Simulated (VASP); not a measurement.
## PbS (space group Cmcm): computed properties

These are PBEsol GGA, VASP's PBE PAW potentials (set 64) (plane waves; VASP) values and carry that method's errors.

```json
{
 "space_group": "Cmcm (63)",
 "cell": "a = 4.1020 Å, b = 11.5831 Å, c = 4.2373 Å, α = 90.00°, β = 90.00°, γ = 90.00°",
 "volume_per_atom": "25.17 Å³/atom",
 "band gap (over mesh and band path)": "0.98 eV",
 "smallest direct gap (over mesh and band path)": "0.99 eV",
 "band_edge_character_without_spin_orbit_coupling": "indirect, T-Y at 0.29 to Σ0-Γ at 0.29",
 "band_gap_with_spin_orbit_coupling": "0.72 eV",
 "density": "7.89 g/cm³"
}
```

```yaml
crystal:
  lattice:
    - [2.05098, -5.79155, 0.00000]
    - [2.05098, 5.79155, 0.00000]
    - [0.00000, 0.00000, 4.23725]
  atoms:
    - { symbol: Pb, position: [0.87299, 0.12701, 0.75000] }
    - { symbol: Pb, position: [0.12701, 0.87299, 0.25000] }
    - { symbol: S, position: [0.64115, 0.35885, 0.75000] }
    - { symbol: S, position: [0.35885, 0.64115, 0.25000] }
```

The path is coarsely sampled, so an indirect gap can come out somewhat too large. Unless said otherwise, spin-orbit coupling is left out, though it shifts the bands of the heavy elements here.

The structure comes from a computed database's PbS entry (Cmcm); how it stands against other phases isn't given here. It was relaxed first, which changed the volume by -6 %. Symmetry was kept, so distortions that lower it aren't found.
